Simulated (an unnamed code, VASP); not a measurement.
**Cross-check of AgC between VASP and the unnamed code**

Aim: how closely do two programs agree when they are given the same cell, functional and k mesh? The cell is generated by rule, not measured, and may not be a known phase. The cell is taken from a series of runs on this material, whose earlier steps may have relaxed, scaled, displaced or heated it; both programs get it as it stands.

Calculated with the unnamed code; plane waves, with VASP 6.6.1 beside it; LDA.

The structure was built from a prototype and need not be the compound's stable phase.

## (1) The starting structure

The structure is tetragonal, space group P4/mmm (No. 123). The conventional cell has a = 3.045 Å, b = 3.045 Å, c = 2.645 Å, α = 90.00°, β = 90.00°, γ = 90.00°. Nearest to Ag lie 4 C at 2.15 Å. Nearest to C lie 4 Ag at 2.15 Å. Farther neighbours are not listed.

## (2) VASP: zone-centre phonons, LDA

Second derivatives magnify differences that forces hide, and they need a tight electronic threshold.

Lines of VASP's logs that name or quote its potential files are left out.

INCAR reads:

```
SYSTEM = AgC
PREC = Accurate
ENCUT = 600
EDIFF = 1E-08
NELM = 120
ISMEAR = 1
SIGMA = 0.15
LREAL = .FALSE.
ALGO = Normal
GGA = CA
NBANDS = 13
LASPH = .TRUE.
LORBIT = 11
LWAVE = .FALSE.
LCHARG = .FALSE.
ISIF = 2
IBRION = 8
GGA_COMPAT = .FALSE.
KPAR = 2
```

POSCAR reads:

```
AgC
1.0
    3.0451901394      0.0000000000      0.0000000000
    0.0000000000      3.0451901394      0.0000000000
    0.0000000000      0.0000000000      2.6454642229
Ag C
1 1
Direct
    0.0000000000      0.0000000000      0.1450000000
    0.5000000000      0.5000000000      0.1450000000
```

KPOINTS reads:

```
Automatic mesh
0
Gamma
12 12 16
0 0 0
```

Potentials, in the order of the species: Ag and C (LDA family, release 64).

On the command line:

```console
> mpirun -np 2 vasp_std
```

Numbers of over 12 decimals in the logs are rounded to 6 here.

What it wrote:

```text
[banner, memory and clock lines left out]
running    2 mpi-ranks, on    1 nodes
 distrk:  each k-point on    1 cores,    2 groups
 distr:  one band on    1 cores,    1 groups

 POSCAR found type information on POSCAR AgC
 POSCAR found :  2 types and       2 ions
 LDA part: xc-table for (Slater(with rela. corr.)+CA(PZ))
 , standard interpolation
 POSCAR, INCAR and KPOINTS ok, starting setup
 FFT: planning ... GRIDC
 FFT: planning ... GRID_SOFT
 FFT: planning ... GRID
 WAVECAR not read
 entering main loop
       N       E                     dE             d eps       ncg     rms          rms(c)
DAV:   1     0.700926501695E+02    0.70093E+02   -0.77393E+03  6560   0.119E+03
DAV:   2    -0.942957904299E+01   -0.79522E+02   -0.73632E+02  7492   0.242E+02
DAV:   3    -0.115723517209E+02   -0.21428E+01   -0.21195E+01  7802   0.402E+01
DAV:   4    -0.115821589514E+02   -0.98072E-02   -0.98057E-02  7632   0.320E+00
DAV:   5    -0.115822205567E+02   -0.61605E-04   -0.61605E-04  7907   0.248E-01    0.145E+01
DAV:   6    -0.101261758179E+02    0.14560E+01   -0.15684E+01  7853   0.492E+01    0.150E+01
DAV:   7    -0.939976124165E+01    0.72641E+00   -0.17745E+00  6882   0.181E+01    0.598E+00
DAV:   8    -0.936979931361E+01    0.29962E-01   -0.27149E-01  7363   0.575E+00    0.137E+00
DAV:   9    -0.935406125161E+01    0.15738E-01   -0.43162E-02  7252   0.253E+00    0.371E-01
DAV:  10    -0.935360476831E+01    0.45648E-03   -0.25057E-03  7467   0.404E-01    0.136E-01
DAV:  11    -0.935342019381E+01    0.18457E-03   -0.94636E-04  8133   0.382E-01    0.460E-02
DAV:  12    -0.935339239701E+01    0.27797E-04   -0.12159E-04  7128   0.131E-01    0.852E-03
DAV:  13    -0.935339173752E+01    0.65948E-06   -0.63447E-06  7942   0.244E-02    0.372E-03
DAV:  14    -0.935339172494E+01    0.12585E-07   -0.25091E-07  7462   0.477E-03    0.761E-04
DAV:  15    -0.935339171616E+01    0.87796E-08   -0.25538E-08  7278   0.163E-03
   1 F= -.93533917E+01 E0= -.93532251E+01  d E =-.499763E-03
 Linear response reoptimize wavefunctions to high precision
DAV:   1    -0.935339171640E+01   -0.23647E-09   -0.29336E-09  6311   0.466E-04
DAV:   2    -0.935339171638E+01    0.14779E-10   -0.40248E-11  3891   0.565E-05
 Linear response DOF=           4
 Linear response progress:
  Degree of freedom:   1/  4
       N       E                     dE             d eps       ncg     rms          rms(c)
RMM:   1    -0.295824768622E+00   -0.29582E+00   -0.18340E-01 17900   0.416E+00
RMM:   2    -0.291137412329E+00    0.46874E-02   -0.33368E-03 17521   0.490E-01    0.137E-01
RMM:   3    -0.290971390696E+00    0.16602E-03   -0.22969E-04 19070   0.107E-01    0.794E-02
RMM:   4    -0.291142488304E+00   -0.17110E-03   -0.25480E-04 18978   0.109E-01    0.164E-02
RMM:   5    -0.291233785273E+00   -0.91297E-04   -0.65955E-06 19059   0.192E-02    0.324E-03
RMM:   6    -0.291237537178E+00   -0.37519E-05    0.60213E-10 19557   0.461E-03    0.104E-03
RMM:   7    -0.291234662141E+00    0.28750E-05   -0.16276E-07 20233   0.896E-04    0.473E-04
RMM:   8    -0.291232432996E+00    0.22291E-05   -0.46234E-08 19786   0.772E-04    0.129E-04
RMM:   9    -0.291230401328E+00    0.20317E-05   -0.13581E-08 20426   0.179E-04    0.745E-06
RMM:  10    -0.291230365105E+00    0.36223E-07   -0.18252E-08 20692   0.421E-05    0.354E-06
RMM:  11    -0.291230379494E+00   -0.14389E-07   -0.75238E-09 19170   0.308E-05    0.726E-07
RMM:  12    -0.291230387285E+00   -0.77910E-08   -0.19592E-09 16840   0.291E-05    0.203E-07
 first order change of Fermi-energy  -0.82026E-03
 force on displaced ion       1 direction 1 :  -5.919   0.000   0.000
 Linear response progress:
  Degree of freedom:   2/  4
       N       E                     dE             d eps       ncg     rms          rms(c)
RMM:   1    -0.287348238508E+00   -0.28735E+00   -0.18903E-01 10429   0.402E+00
RMM:   2    -0.284964057360E+00    0.23842E-02   -0.24087E-03  9957   0.418E-01    0.159E-01
RMM:   3    -0.283980550192E+00    0.98351E-03   -0.65404E-04 10521   0.172E-01    0.816E-02
RMM:   4    -0.283547866853E+00    0.43268E-03   -0.64122E-04 10366   0.168E-01    0.157E-02
RMM:   5    -0.283477904554E+00    0.69962E-04   -0.53784E-06 11135   0.206E-02    0.501E-03
RMM:   6    -0.283442627693E+00    0.35277E-04   -0.45745E-07 11249   0.457E-03    0.174E-03
RMM:   7    -0.283428372347E+00    0.14255E-04   -0.23701E-08 11210   0.113E-03    0.564E-04
RMM:   8    -0.283423982707E+00    0.43896E-05   -0.14833E-08 10913   0.717E-04    0.172E-04
RMM:   9    -0.283419834812E+00    0.41479E-05   -0.56746E-09 11588   0.166E-04    0.778E-06
RMM:  10    -0.283419700413E+00    0.13440E-06   -0.60445E-09 11607   0.424E-05    0.360E-06
RMM:  11    -0.283419714660E+00   -0.14247E-07   -0.54814E-09 10770   0.360E-05    0.752E-07
RMM:  12    -0.283419714389E+00    0.27116E-09   -0.63706E-09  7121   0.335E-05    0.204E-07
 first order change of Fermi-energy   0.66096E-03
 force on displaced ion       1 direction 3 :   0.000  -0.000  -0.937
 Linear response progress:
  Degree of freedom:   3/  4
       N       E                     dE             d eps       ncg     rms          rms(c)
RMM:   1    -0.111697077771E+00   -0.11170E+00    0.56188E-02 23848   0.199E+00
RMM:   2    -0.110641775245E+00    0.10553E-02   -0.16270E-03 18227   0.331E-01    0.112E-01
RMM:   3    -0.110776100142E+00   -0.13432E-03   -0.24716E-04 18918   0.104E-01    0.604E-02
RMM:   4    -0.111034412857E+00   -0.25831E-03   -0.12133E-04 18650   0.706E-02    0.158E-02
RMM:   5    -0.111035261407E+00   -0.84855E-06   -0.19221E-06 18745   0.120E-02    0.127E-03
RMM:   6    -0.111037712050E+00   -0.24506E-05   -0.17299E-07 19399   0.162E-03    0.690E-04
RMM:   7    -0.111039772193E+00   -0.20601E-05    0.30878E-08 19080   0.671E-04    0.220E-04
RMM:   8    -0.111040389381E+00   -0.61719E-06   -0.69452E-09 19700   0.169E-04    0.639E-05
RMM:   9    -0.111040075534E+00    0.31385E-06   -0.18484E-09 19673   0.668E-05    0.722E-06
RMM:  10    -0.111040061012E+00    0.14522E-07   -0.12034E-08 20038   0.220E-05    0.115E-06
RMM:  11    -0.111040060483E+00    0.52892E-09   -0.51804E-09 16723   0.121E-05    0.420E-07
 first order change of Fermi-energy   0.10087E-02
 force on displaced ion       2 direction 1 :  -5.928   0.000   0.000
 Linear response progress:
  Degree of freedom:   4/  4
       N       E                     dE             d eps       ncg     rms          rms(c)
RMM:   1    -0.989359782856E-01   -0.98936E-01   -0.29101E-02 12656   0.165E+00
RMM:   2    -0.954838482710E-01    0.34521E-02   -0.10675E-03 10449   0.255E-01    0.128E-01
RMM:   3    -0.958282926057E-01   -0.34444E-03   -0.14603E-04  9839   0.799E-02    0.597E-02
RMM:   4    -0.961355797392E-01   -0.30729E-03   -0.62928E-05 10013   0.517E-02    0.158E-02
RMM:   5    -0.960142888981E-01    0.12129E-03   -0.98351E-07 10824   0.800E-03    0.924E-04
RMM:   6    -0.960157855483E-01   -0.14967E-05   -0.13560E-08 10942   0.105E-03    0.355E-04
RMM:   7    -0.960165517869E-01   -0.76624E-06   -0.27832E-09 10977   0.276E-04    0.164E-04
RMM:   8    -0.960164115509E-01    0.14024E-06   -0.13348E-09 11007   0.195E-04    0.228E-05
RMM:   9    -0.960163861424E-01    0.25408E-07   -0.77380E-10 11277   0.518E-05    0.532E-06
RMM:  10    -0.960164082439E-01   -0.22101E-07    0.10662E-11 10981   0.189E-05    0.113E-06
RMM:  11    -0.960164075553E-01    0.68857E-09   -0.22146E-09  7277   0.138E-05    0.252E-07
 first order change of Fermi-energy  -0.12288E-02
 force on displaced ion       2 direction 3 :   0.000   0.000  -0.935
 Linear response finished
```

OUTCAR, selected parts (step 2):

```text
ion  position               nearest neighbor table
   1  0.000  0.000  0.145-   2 2.15   2 2.15   2 2.15   2 2.15
   2  0.500  0.500  0.145-   1 2.15   1 2.15   1 2.15   1 2.15

  LATTYP: Found a simple tetragonal cell.
 ALAT       =     3.0451901394
 C/A-ratio  =     0.8687353176

 Subroutine GETGRP returns: Found 16 space group operations
 (whereof  8 operations were pure point group operations)

The static configuration has the point symmetry C_4v.
 The point group associated with its full space group is D_4h.

 Found    252 irreducible k-points:

   k-points           NKPTS =    252   k-points in BZ     NKDIM =    252   number of bands    NBANDS=     13

   dimension x,y,z NGX =    24 NGY =   24 NGZ =   24
   dimension x,y,z NGXF=    48 NGYF=   48 NGZF=   48

   ENCUT  =  600.0 eV  44.10 Ry    6.64 a.u.   6.08  6.08  5.28*2*pi/ulx,y,z

   NELECT =      15.0000    total number of electrons

 k-points in reciprocal lattice and weights: Automatic mesh
   0.00000000  0.00000000  0.00000000       0.000
   0.08333333  0.00000000  0.00000000       0.002
   0.16666667  0.00000000  0.00000000       0.002
   0.25000000  0.00000000  0.00000000       0.002
   0.33333333  0.00000000  0.00000000       0.002
   0.41666667  0.00000000  0.00000000       0.002
   0.50000000  0.00000000  0.00000000       0.001
   0.08333333  0.08333333  0.00000000       0.002
   0.16666667  0.08333333  0.00000000       0.003
[...]
0.50000000  0.41666667  0.50000000       0.002
   0.50000000  0.50000000  0.50000000       0.000

 average (electrostatic) potential at core
       1 -72.6307       2 -52.1779

  Total        0.0620674      0.0620674     -0.0306202      0.0000000     -0.0000000      0.0000000
  in kB        4.0536230      4.0536230     -1.9998036      0.0000000     -0.0000000      0.0000000
  external PRESSURE =       2.0358142 kB  Pullay stress =       0.0000000 kB

  energy-cutoff  :      600.00
  volume of cell :       24.53
      direct lattice vectors                 reciprocal lattice vectors
     3.045190139  0.000000000  0.000000000     0.328386719  0.000000000  0.000000000
     0.000000000  3.045190139  0.000000000     0.000000000  0.328386719  0.000000000
     0.000000000  0.000000000  2.645464223     0.000000000  0.000000000  0.378005490

 POSITION                                       TOTAL-FORCE (eV/Angst)
 -----------------------------------------------------------------------------------
      0.00000      0.00000      0.38359         0.000000     -0.000000      0.000000
      1.52260      1.52260      0.38359        -0.000000      0.000000     -0.000000
 -----------------------------------------------------------------------------------
    total drift:                                0.000000     -0.000000     -0.000002

 Eigenvectors and eigenvalues of the dynamical matrix
 ----------------------------------------------------

   1 f  =   11.577565 THz    72.743983 2PiTHz  386.185984 cm-1    47.880938 meV
             X         Y         Z           dx          dy          dz
      0.000000  0.000000  0.383592    -0.276219    0.154132    0.000000
      1.522595  1.522595  0.383592     0.828410   -0.462258   -0.000000

   2 f  =   11.577565 THz    72.743983 2PiTHz  386.185984 cm-1    47.880938 meV
             X         Y         Z           dx          dy          dz
      0.000000  0.000000  0.383592    -0.154132   -0.276219   -0.000000
      1.522595  1.522595  0.383592     0.462258    0.828410    0.000000

   3 f  =    4.598186 THz    28.891257 2PiTHz  153.378987 cm-1    19.016562 meV
             X         Y         Z           dx          dy          dz
      0.000000  0.000000  0.383592    -0.000000    0.000000   -0.316833
      1.522595  1.522595  0.383592     0.000000   -0.000000    0.948481

   4 f/i=    0.001457 THz     0.009157 2PiTHz    0.048612 cm-1     0.006027 meV
             X         Y         Z           dx          dy          dz
      0.000000  0.000000  0.383592     0.000000    0.000000   -0.948481
      1.522595  1.522595  0.383592     0.000000    0.000000   -0.316833

   5 f/i=    0.002677 THz     0.016819 2PiTHz    0.089287 cm-1     0.011070 meV
             X         Y         Z           dx          dy          dz
      0.000000  0.000000  0.383592    -0.948655   -0.000410   -0.000000
      1.522595  1.522595  0.383592    -0.316313   -0.000137   -0.000000

   6 f/i=    0.002677 THz     0.016819 2PiTHz    0.089287 cm-1     0.011070 meV
             X         Y         Z           dx          dy          dz
      0.000000  0.000000  0.383592     0.000410   -0.948655   -0.000000
      1.522595  1.522595  0.383592     0.000137   -0.316313   -0.000000

 ELASTIC MODULI CONTR FROM IONIC RELAXATION (kBar)
 Direction    XX          YY          ZZ          XY          YZ          ZX
 --------------------------------------------------------------------------------
 XX           0.0000      0.0000      0.0000      0.0000      0.0000      0.0000
 YY           0.0000      0.0000      0.0000      0.0000      0.0000      0.0000
 ZZ           0.0000      0.0000      0.0000      0.0000      0.0000      0.0000
 XY           0.0000      0.0000      0.0000      0.0000      0.0000      0.0000
 YZ           0.0000      0.0000      0.0000      0.0000      0.0000      0.0000
 ZX           0.0000      0.0000      0.0000      0.0000      0.0000      0.0000
 --------------------------------------------------------------------------------
```

This run has no spin polarisation. Its electron count is odd, so without a moment it is a metal by construction. Energies printed during the response cycles are not total energies of the cell.

[end of part 1 of 2]

[Lines on the potential files, build, host, timing and source positions are cut from VASP's logs without a mark.]

[Logs are printed without paths, hosts, clocks, repeated set-up lines and the standing remarks that a program may print on its own settings, such as how far it seeks lower states.]

[Hosts, paths, dates, database ids (printed as entryN), source tags and the programs' standing remarks are cut or masked in the printed files.]

[VASP runs that did not converge can be left out without a line of their own.]
